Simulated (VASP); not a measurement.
A 62-atom supercell of BN (zinc blende) holds B vacancy with a neighbouring N vacancy in charge state +1. It is relaxed twice with PBE, with the total moment held at 1 and at 3 μB, and each state's HSE06 energy is then computed at its fixed PBE geometry. The numbers are results of HSE06 screened hybrid, VASP's PBE PAW potentials (set 64) (plane waves; VASP), not measurements. Numerical set-up: PREC = Normal, LREAL = Auto, ISYM = 0, NELECT = 247.0, EDIFF = 1E-5, 400 eV cut-off, 1×1×1 Γ-centred mesh, Gaussian smearing of 0.050 eV, potentials B N.

The cell is charged, with a uniform compensating background. The supercell is sampled at Γ alone, which is coarse: total energies, pressure and levels can be off, energies of defects by several tenths of an eV.

Which spin state lies lower, and by how much?

The state with 3 μB lies lower, by 0.06 eV. In the state with 1 μB, the boron atoms around the N vacancy carry moments opposed to the total moment, so it is a broken-symmetry state and not a pure doublet.

The cell is a supercell with a defect, built from BN (zinc blende). The cell's shape comes from a PBE relaxation.
